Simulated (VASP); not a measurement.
Input:

```xyz
6
Lattice="2.9381 0.0000 0.0000 -1.4690 2.5445 0.0000 0.0000 0.0000 7.5559" Properties=species:S:1:pos:R:3 pbc="T T T"
Na     0.0000     0.0000     7.5559
Ni     0.0000     1.6963     4.9943
Ni     1.4690     0.8482     2.5617
O      0.0000     1.6963     1.6003
O      1.4690     0.8482     5.9556
O      0.0000     0.0000     3.7780
```

All values below come from PBEsol GGA, VASP's PBE PAW potentials (set 64) (plane waves; VASP). Numerical set-up: 520 eV cut-off, 13×13×5 Γ-centred mesh, tetrahedra with Blöchl corrections, potentials Na_pv Ni O.

The cores are frozen, which limits the accuracy of field gradients. The run has a spin-polarised start. Other spin orders were not tried in this run.

### Question
Give the principal components of the electric field gradient (V/Å²) and the asymmetry η at each nucleus.

### Answer

| atom | Vxx | Vyy | Vzz | η |
|---|---|---|---|---|
| Na1 | 7.1 | 7.1 | -14.2 | 0.00 |
| Ni2 | 5.9 | 5.9 | -11.8 | 0.00 |
| Ni3 | 5.9 | 5.9 | -11.8 | 0.00 |
| O4 | 19.9 | 19.9 | -39.9 | 0.00 |
| O5 | 19.9 | 19.9 | -39.9 | 0.00 |
| O6 | -2.5 | -2.5 | 5.0 | 0.00 |

The structure comes from a computed database's NaNi2O3 entry (P-3m1); how it stands against other phases isn't given here. It was relaxed first, which changed the volume by -7 %.
